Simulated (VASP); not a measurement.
The cell holds one TlBr (CsCl type) (110) slab, with vacuum along c, ions free to move until forces fall under 0.03 eV/Å, no reconstruction beyond this cell, dipole correction on. Ionisation potential and electron affinity count from the cell's own band edges, surface states included.

```
TlBr
1.0
    4.04867     0.00000     0.00000
    0.00000     5.72568     0.00000
    0.00000     0.00000    29.53474
Tl Br
5 5
Direct
  0.00000   0.50000   0.30908
  0.00000   0.00000   0.40074
  0.00000   0.50000   0.50000
  0.00000   0.00000   0.59926
  0.00000   0.50000   0.69092
  0.50000   0.00000   0.30743
  0.50000   0.50000   0.40034
  0.50000   0.00000   0.50000
  0.50000   0.50000   0.59966
  0.50000   0.00000   0.69257
```

All values below come from PBE GGA, VASP's PBE PAW potentials (set 64) (plane waves; VASP 6.6.1). Run with 400 eV cut-off, 5×4×1 Γ-centred mesh, Gaussian smearing of 0.050 eV, potentials Tl_d Br.

Slab and bulk use different k-meshes, so the surface energy is good to a few per cent at best.

```
Quantity                  Value
--------------------  ---------
surface energy        0.11 J/m²
ionisation potential    5.67 eV
electron affinity       3.53 eV
```

The cell is a thin slab with vacuum, built from TlBr (CsCl type): (110) face.
